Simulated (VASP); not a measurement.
## Ti2O under changes of volume

One of the cells (11.828 Å³/atom); the others are scaled copies at fixed shape and fractional positions:

```
Ti O
1.0
     2.93873    0.00000    0.00000
    -1.46937    2.54502    0.00000
     0.00000    0.00000    4.74421
Ti O
2 1
Direct
  0.33333 0.66667 0.72126
  0.66667 0.33333 0.27874
  0.00000 0.00000 0.00000
```

- Program: VASP 6.6.1
- Functional: PBEsol
- Potentials or basis: VASP PAW PBE potentials, release 64 (Ti_sv, O)
- Cutoff: 520 eV
- k mesh: 10 × 10 × 6
- Occupations: fermi-dirac, width 0.05 eV
- Spin: no spin polarisation

| volume (Å³/atom) | energy over the lowest point (meV/atom) | pressure (GPa) | largest force (eV/Å) |
| --- | --- | --- | --- |
| 10.900 | 56.39 | 19.9 | 1.308 |
| 11.132 | 31.43 | 14.3 | 1.304 |
| 11.364 | 14.19 | 9.2 | 1.295 |
| 11.828 | 0.00 | 0.5 | 1.266 |
| 12.059 | 1.75 | -3.2 | 1.248 |
| 12.291 | ? | ? | ? |

Question: What does the run at 12.291 Å³/atom give?

Answer: Energy over the lowest point 8.63 meV/atom; pressure -6.6 GPa; largest force 1.228 eV/Å.

Worked out: A Birch-Murnaghan fit of order 3 (a polynomial in V^(-2/3)) to the other rows has its minimum at 11.87 Å³/atom with B0 = V·E''(V) = 198 GPa and B' = 4.1 at fixed shape and positions, which overstates the stiffness. It gives 8.67 meV/atom at 12.291 Å³/atom, against the run's 8.63, and -dE/dV = -6.4 GPa, against -6.6.

Energies are extrapolated to zero smearing.

Caveats: the PAW data sets were made with another functional, which shifts forces and pressure a little.

Run times: 5 timed runs behind this (PBEsol equation of state; inputs of 3 atoms) took 20 to 22 s of wall time each (median 21 s), on one MPI rank of Intel Xeon 6975P-C (Granite Rapids). Launch command: `mpirun -np 1 vasp_std > vasp.out`. The hosts were shared with other jobs, which can slow a run.
